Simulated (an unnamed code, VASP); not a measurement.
# Cross-check of PtSeS between VASP and the unnamed code, part 3 of 3

Aim: how closely do two programs agree when they are given the same cell, functional and k mesh? The cell is taken from a series of runs on this material, whose earlier steps may have relaxed, scaled, displaced or heated it; both programs get it as it stands.

VASP 6.6.1 and the unnamed code.

So far: Set-up; the unnamed code: zone-centre phonons, PBEsol, pair 1; VASP: zone-centre phonons, PBEsol, pair 1; Differences.

## (5) VASP: zone-centre phonons, PBEsol, pair 2

Level of this step: PBEsol; plane waves and PAW (Pt, S, Se) (VASP).

Second derivatives magnify differences that forces hide, and they need a tight electronic threshold.

Input file INCAR:

```
SYSTEM = PtSeS
PREC = Accurate
ENCUT = 500
EDIFF = 1E-08
NELM = 120
ISMEAR = 0
SIGMA = 0.01
LREAL = .FALSE.
ALGO = Normal
GGA = PS
NBANDS = 17
LASPH = .TRUE.
LORBIT = 11
LWAVE = .FALSE.
LCHARG = .FALSE.
ISIF = 2
IBRION = 8
GGA_COMPAT = .FALSE.
EFERMI = MIDGAP
NELMDL = -8
KPAR = 2
```

Input file POSCAR:

```
PtSeS
1.0
    3.7244611106      0.0000000000      0.0000000000
   -1.8622305553      3.2254779372      0.0000000000
    0.0000000000      0.0000000000     30.0000000000
Pt S Se
1 1 1
Direct
    0.0000000000      0.0000000000      0.3335661568
    0.3333333333      0.6666666667      0.3714209568
    0.6666666667      0.3333333333      0.2916795531
```

Input file KPOINTS:

```
Automatic mesh
0
Gamma
9 9 1
0 0 0
```

Potentials, in the order of the species: Pt, S and Se (PBE family, release 64).

Run with:

```
$ mpirun -np 2 vasp_std
```

Numbers of over 12 decimals in the logs are rounded to 6 here.

Output:

```text
[banner, memory and clock lines left out]
running    2 mpi-ranks, on    1 nodes
[...]
[... a notice as in an earlier step ...]

 LDA part: xc-table for (Slater+PW92), standard interpolation
 POSCAR, INCAR and KPOINTS ok, starting setup
[...]
entering main loop
       N       E                     dE             d eps       ncg     rms          rms(c)
DAV:   1     0.176128195457E+03    0.17613E+03   -0.67816E+03   408   0.879E+02
DAV:   2     0.387482067745E+01   -0.17225E+03   -0.16272E+03   680   0.160E+02
DAV:   3    -0.170658616723E+02   -0.20941E+02   -0.20835E+02   527   0.714E+01
DAV:   4    -0.174135676921E+02   -0.34771E+00   -0.34723E+00   547   0.112E+01
[...]
DAV:  29    -0.162438656551E+02   -0.22288E-07    0.35904E-10   492   0.407E-05    0.846E-06
DAV:  30    -0.162438656841E+02   -0.29087E-07    0.19602E-10   387   0.359E-05    0.749E-06
DAV:  31    -0.162438656892E+02   -0.50441E-08    0.41927E-10   467   0.118E-05
   1 F= -.16243866E+02 E0= -.16243866E+02  d E =0.000000E+00
[...]
RMM:  11    -0.749951826967E-01   -0.20117E-07   -0.11973E-08  2626   0.259E-05    0.383E-06
RMM:  12    -0.749952005582E-01   -0.17862E-07   -0.84509E-09  2508   0.195E-05    0.109E-06
RMM:  13    -0.749952026513E-01   -0.20931E-08   -0.14564E-08  2476   0.158E-05    0.490E-07
 first order change of Fermi-energy   0.22072E-03
 force on displaced ion       3 direction 1 :  -8.939  -0.001  -0.001
 Linear response progress:
  Degree of freedom:   6/  6
       N       E                     dE             d eps       ncg     rms          rms(c)
RMM:   1    -0.115328456592E+00   -0.11533E+00    0.49577E-02   939   0.143E+00
RMM:   2    -0.114422877494E+00    0.90558E-03   -0.21549E-03   645   0.251E-01    0.167E-01
RMM:   3    -0.114212027132E+00    0.21085E-03   -0.17371E-04   719   0.628E-02    0.107E-01
RMM:   4    -0.114098240608E+00    0.11379E-03   -0.11254E-04   736   0.567E-02    0.196E-02
[...]
RMM:  15    -0.114150930255E+00   -0.92917E-08    0.25926E-07   786   0.757E-05    0.105E-05
RMM:  16    -0.114150983771E+00   -0.53517E-07   -0.15798E-08   794   0.597E-05    0.422E-06
RMM:  17    -0.114150988308E+00   -0.45366E-08    0.89912E-09   758   0.340E-05    0.233E-06
 first order change of Fermi-energy  -0.12185E+00
 force on displaced ion       3 direction 3 :   0.000  -0.000 -10.499
 Linear response finished
```

OUTCAR, selected parts (step 5):

```text
  Total       -2.1498217     -2.1498217     -0.0248510      0.0000000      0.0000000     -0.0000000
  in kB       -9.5572786     -9.5572786     -0.1104782      0.0000000      0.0000000     -0.0000000
  external PRESSURE =      -6.4083451 kB  Pullay stress =       0.0000000 kB

 POSITION                                       TOTAL-FORCE (eV/Angst)
 -----------------------------------------------------------------------------------
      0.00000      0.00000     10.00698        -0.000000      0.000000      0.021595
     -0.00000      2.15032     11.14263        -0.000000     -0.000000     -0.012373
      1.86223      1.07516      8.75039         0.000000      0.000000     -0.009222
 -----------------------------------------------------------------------------------
    total drift:                               -0.000000     -0.000000     -0.000301

[... 2 further parts left out ...]
```

## (6) the unnamed code: zone-centre phonons, PBEsol, pair 2

The same cell, functional and mesh now go to the unnamed code, which takes its cutoff from its data sets.

The cell is taken from a series of runs on this material, whose earlier steps may have relaxed, scaled, displaced or heated it; both programs get it as it stands.

Input file input.yaml:

```yaml
crystal:
  lattice:
    - [3.7244611106, 0.0, 0.0]
    - [-1.8622305553, 3.2254779372, 0.0]
    - [0.0, 0.0, 30.0]
  atoms:
    - { symbol: Pt, position: [0.0, 0.0, 0.3335661568] }
    - { symbol: S, position: [0.3333333333, 0.6666666667, 0.3714209568] }
    - { symbol: Se, position: [0.6666666667, 0.3333333333, 0.2916795531] }
  periodic: [true, true, false]
kpoints:
  mp_grid: { grid: [9, 9, 1] }
hamiltonian:
  xc: pbesol
  pseudopotentials: { kind: paw, paw: { folder: soft_1 }, xc_functional: pbe }
scf:
  occupations: { method: fixed }
output:
  eigenvalues: true
phonons:
  method: dfpt
```

Run with:

```
$ dft run input.yaml --threads 4 --pin off --max-ram 16384MiB --backend cpu --events-out ev --progress --plain --runs-dir out
```

Output:

```text
[...]
Crystal: 3 atoms, lattice volume = 360.395 Å³
Basis set: ecut = 420 eV, 7085 PW (Γ), exchange–correlation on 50×50×432 points (8 copies of the dense FFT grid, shifted against one another)
Bands: 24, of which v1, the nominal top of the filled ones, is band 20 counted from 1 (19 counted from 0)
Symmetry: 6 space group operations
k-points: 25 of 81 (irreducible under 2 space group operations, time reversal used)
[...]
k-point 2: bands = [... 16 lower, -8.1152, -6.5472, -6.4858, -5.9880, -4.5905, -3.4104, -0.2754, -0.0854]
  k-point 24: bands = [... 16 lower, -8.3703, -7.5989, -7.3338, -6.2039, -4.2883, -3.8833, 0.2211, 0.9278]
[...]
ASR residual: 1.573e-4 → 0.000e0 eV/Å²; symmetrization residual: 1.443e-5 eV/Å²
  ASR residual per site (eV/Å²): 1.57e-4 1.13e-4 1.98e-5
  Γ frequencies (cm⁻¹): 0.00 0.00 0.00 202.97 202.97 219.87 274.31 274.31 307.49
[...]
[key lines of the parts left out:]
SCF converged after 13 iterations
Free energy (F): -18695.538033 eV
Fermi energy:    -5.969244 eV
```

Wall time 47 s (4 threads of Arm Neoverse V2, shared host); peak memory 1.2 GiB.

## (7) Side by side

What differs besides the data sets and the points named for the pairs above, as far as they apply: the data sets hold 40 valence electrons in the unnamed code (on its PAW soft_1 files) and 22 in VASP. Total energies have different zeros and are not compared.

The two programs side by side:

| quantity | unnamed code | VASP | difference |
| --- | --- | --- | --- |
| optical mode 1 to 2 (cm⁻¹) | 203.0 | 203.5 | -0.26 % |
| optical mode 3 (cm⁻¹) | 219.9 | 220.7 | -0.39 % |
| optical mode 4 to 5 (cm⁻¹) | 274.3 | 273.9 | +0.14 % |
| optical mode 6 (cm⁻¹) | 307.5 | 307.8 | -0.12 % |

Modes are paired by rising frequency, not by their patterns, so a pair may set unlike modes beside each other; they are those without the splitting of longitudinal modes. Where the cell holds vacuum, a pressure given here is an average over it and none of the material.

## (8) the unnamed code: zone-centre phonons, PBEsol, pair 3

Second derivatives magnify differences that forces hide, and they need a tight electronic threshold.

The cell is taken from a series of runs on this material, whose earlier steps may have relaxed, scaled, displaced or heated it; both programs get it as it stands.

input.yaml, the sections that differ from step 6:

```yaml
crystal:
  lattice:
    - [3.7606209272, 0.0, 0.0]
    - [-1.8803104636, 3.256793257, 0.0]
    - [0.0, 0.0, 30.0]
  atoms:
    - { symbol: Pt, position: [0.0, 0.0, 0.3335281689] }
    - { symbol: S, position: [0.3333333333, 0.6666666667, 0.3707562985] }
    - { symbol: Se, position: [0.6666666667, 0.3333333333, 0.2923821993] }
  periodic: [true, true, false]
# kpoints, hamiltonian, scf, output, phonons: as in step 6
```

Output:

```text
[...]
Crystal: 3 atoms, lattice volume = 367.427 Å³
Basis set: ecut = 420 eV, 7205 PW (Γ), exchange–correlation on 54×54×432 points (8 copies of the dense FFT grid, shifted against one another)
Bands: 24, of which v1, the nominal top of the filled ones, is band 20 counted from 1 (19 counted from 0)
Symmetry: 6 space group operations
k-points: 25 of 81 (irreducible under 2 space group operations, time reversal used)
[...]
k-point 2: bands = [... 16 lower, -8.1078, -6.6237, -6.5029, -5.9545, -4.6328, -3.4566, -0.3320, -0.1451]
  k-point 24: bands = [... 16 lower, -8.4053, -7.5822, -7.3420, -6.1998, -4.2793, -3.9712, 0.1376, 0.8942]
[...]
ASR residual: 2.736e-4 → 0.000e0 eV/Å²; symmetrization residual: 8.615e-6 eV/Å²
  ASR residual per site (eV/Å²): 2.74e-4 1.41e-4 2.23e-5
  Γ frequencies (cm⁻¹): 0.00 0.00 0.00 200.04 200.04 217.64 266.73 266.73 302.56
[...]
[key lines of the parts left out:]
SCF converged after 13 iterations
Free energy (F): -18695.490886 eV
Fermi energy:    -5.954471 eV
```

Run time: 49 s. Hardware: 4 threads of Arm Neoverse V2, shared host; peak memory 1.3 GiB.

## (9) VASP: zone-centre phonons, PBEsol, pair 3

The same cell, functional and mesh now go to VASP, with its own data sets.

INCAR is that of step 5.

Input file POSCAR:

```
PtSeS
1.0
    3.7606209272      0.0000000000      0.0000000000
   -1.8803104636      3.2567932570      0.0000000000
    0.0000000000      0.0000000000     30.0000000000
Pt S Se
1 1 1
Direct
    0.0000000000      0.0000000000      0.3335281689
    0.3333333333      0.6666666667      0.3707562985
    0.6666666667      0.3333333333      0.2923821993
```

KPOINTS is that of step 5.

Run with:

```
$ mpirun -np 2 vasp_std
```

Output:

```text
[... set-up lines as in an earlier step ...]
 entering main loop
       N       E                     dE             d eps       ncg     rms          rms(c)
DAV:   1     0.174893973857E+03    0.17489E+03   -0.66143E+03   408   0.870E+02
DAV:   2     0.388153490471E+01   -0.17101E+03   -0.16250E+03   697   0.155E+02
DAV:   3    -0.170125589016E+02   -0.20894E+02   -0.20519E+02   503   0.710E+01
DAV:   4    -0.173663714856E+02   -0.35381E+00   -0.35327E+00   560   0.113E+01
[...]
DAV:  29    -0.161962454615E+02   -0.16249E-07    0.41306E-10   484   0.370E-05    0.151E-05
DAV:  30    -0.161962454854E+02   -0.23894E-07    0.28124E-10   379   0.310E-05    0.130E-05
DAV:  31    -0.161962454906E+02   -0.51300E-08    0.46365E-10   449   0.159E-05
   1 F= -.16196245E+02 E0= -.16196245E+02  d E =0.000000E+00
 Linear response reoptimize wavefunctions to high precision
DAV:   1    -0.161962454948E+02   -0.42180E-08    0.45278E-10   421   0.987E-06
DAV:   2    -0.161962454949E+02   -0.93678E-10    0.45688E-10   472   0.218E-06
 Linear response DOF=           6
 Linear response progress:
[...]
RMM:  11    -0.752173499916E-01   -0.21069E-07   -0.21436E-08  2631   0.196E-05    0.394E-06
RMM:  12    -0.752173673943E-01   -0.17403E-07   -0.97647E-09  2486   0.126E-05    0.130E-06
RMM:  13    -0.752173706809E-01   -0.32866E-08   -0.10017E-08  2492   0.895E-06    0.536E-07
 first order change of Fermi-energy   0.23373E-03
 force on displaced ion       3 direction 1 :  -8.673  -0.001  -0.001
 Linear response progress:
  Degree of freedom:   6/  6
       N       E                     dE             d eps       ncg     rms          rms(c)
RMM:   1    -0.114394900471E+00   -0.11439E+00    0.48973E-02   932   0.142E+00
RMM:   2    -0.113513535286E+00    0.88137E-03   -0.22012E-03   650   0.251E-01    0.163E-01
RMM:   3    -0.113303519718E+00    0.21002E-03   -0.18102E-04   705   0.624E-02    0.105E-01
RMM:   4    -0.113178657282E+00    0.12486E-03   -0.10867E-04   731   0.569E-02    0.174E-02
[...]
RMM:  17    -0.113239000265E+00   -0.15971E-07   -0.74460E-08   763   0.339E-05    0.264E-06
RMM:  18    -0.113239016530E+00   -0.16264E-07   -0.36523E-08   736   0.185E-05    0.132E-06
RMM:  19    -0.113239025758E+00   -0.92281E-08   -0.81931E-10   729   0.178E-05    0.667E-07
 first order change of Fermi-energy   0.30787E+00
 force on displaced ion       3 direction 3 :  -0.000   0.000 -10.276
 Linear response finished
```

From OUTCAR (step 9):

```text
  Total       -2.8212287     -2.8212287     -0.0236915      0.0000000      0.0000000      0.0000000
  in kB      -12.3020607    -12.3020607     -0.1033074      0.0000000      0.0000000      0.0000000
  external PRESSURE =      -8.2358096 kB  Pullay stress =       0.0000000 kB

 POSITION                                       TOTAL-FORCE (eV/Angst)
 -----------------------------------------------------------------------------------
      0.00000      0.00000     10.00585        -0.000000     -0.000000      0.020473
     -0.00000      2.17120     11.12269        -0.000000      0.000000     -0.011366
      1.88031      1.08560      8.77147         0.000000      0.000000     -0.009107
 -----------------------------------------------------------------------------------
    total drift:                               -0.000000      0.000000     -0.000153

[... 1 part as in an earlier step ...]

[... 1 further part left out ...]
```

## (10) Side by side

What differs besides the data sets and the points named for the pairs above, as far as they apply: the data sets hold 40 valence electrons in the unnamed code (on its PAW soft_1 files) and 22 in VASP. Total energies have different zeros and are not compared.

Compared:

| quantity | unnamed code | VASP | difference |
| --- | --- | --- | --- |
| optical mode 1 to 2 (cm⁻¹) | 200.0 | 200.6 | -0.28 % |
| optical mode 3 (cm⁻¹) | 217.6 | 218.4 | -0.33 % |
| optical mode 4 to 5 (cm⁻¹) | 266.7 | 266.4 | +0.11 % |
| optical mode 6 (cm⁻¹) | 302.6 | 303.0 | -0.14 % |

Modes are paired by rising frequency, not by their patterns, so a pair may set unlike modes beside each other; they are those without the splitting of longitudinal modes. Where the cell holds vacuum, a pressure given here is an average over it and none of the material.

## (11) What came out

```
r.m.s. difference of the optical zone-centre modes, each program's sorted by frequency (zone-centre phonons, PBEsol, pair 1) : 0.55 cm⁻¹
r.m.s. difference of the optical zone-centre modes, each program's sorted by frequency (zone-centre phonons, PBEsol, pair 2) : 0.54 cm⁻¹
r.m.s. difference of the optical zone-centre modes, each program's sorted by frequency (zone-centre phonons, PBEsol, pair 3) : 0.50 cm⁻¹
```

In words: The r.m.s. difference of the optical zone-centre modes, each program's sorted by frequency is 0.55 cm⁻¹ (zone-centre phonons, PBEsol, pair 1). The data sets hold unlike numbers of valence electrons (40 in the unnamed code and 22 in VASP), so part of the differences may come from the potentials. How closely two codes agree says nothing of how well the functional describes the real material.

[Lines on the potential files, build, host, timing and source positions are cut from VASP's logs without a mark.]

[Logs are printed without paths, hosts, clocks, repeated set-up lines and the standing remarks that a program may print on its own settings, such as how far it seeks lower states.]

[Hosts, paths, dates, database ids (printed as entryN), source tags and the programs' standing remarks are cut or masked in the printed files.]

[VASP runs that did not converge can be left out without a line of their own.]
